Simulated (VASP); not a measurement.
Level of theory: PBE GGA with D3 dispersion (Becke-Johnson damping), VASP's PBE PAW potentials (set 64) (plane waves; VASP).

VASP ran on this input.

**KPOINTS**
```
Automatic
0
G
  9 9 9
```

POSCAR:
```
EuO
1.0
  0.0000000000   2.5135768091   2.5135768091
  2.5135768091   0.0000000000   2.5135768091
  2.5135768091   2.5135768091   0.0000000000
Eu O
1 1
Cart
  0.0000000000   0.0000000000   0.0000000000
  2.5135768091   2.5135768091   2.5135768091
```

**INCAR**
```
ALGO=Normal
EDIFF=1E-7
ENCUT=520
GGA=PE
ISIF=2
ISMEAR=0
IVDW=12
LASPH=T
LCHARG=F
LMAXMIX=6
LREAL=F
LWAVE=F
NELM=100
PREC=Accurate
SIGMA=0.05
SYSTEM=EuO
```

POTCAR, in this order: Eu_2 O (PBE.64 set). Program: vasp_std.

### Question
What will the output report for the number of irreducible k-points (NKPTS), largest plane-wave count, number of space-group operations, FFT grid (NGX, NGY, NGZ)?

### Answer

The number of irreducible k-points (NKPTS) is 35. The largest plane-wave count is 881 and the number of space-group operations is 48. The FFT grid (NGX, NGY, NGZ) comes out as 28 × 28 × 28.

The compound is EuO in the rock salt structure. This cell is one point of a volume scan, at 1.06 of the reference volume. The 4f electrons are frozen in the core of the lanthanide potential, so 4f levels, which can set the real gap, and their magnetism are missing.
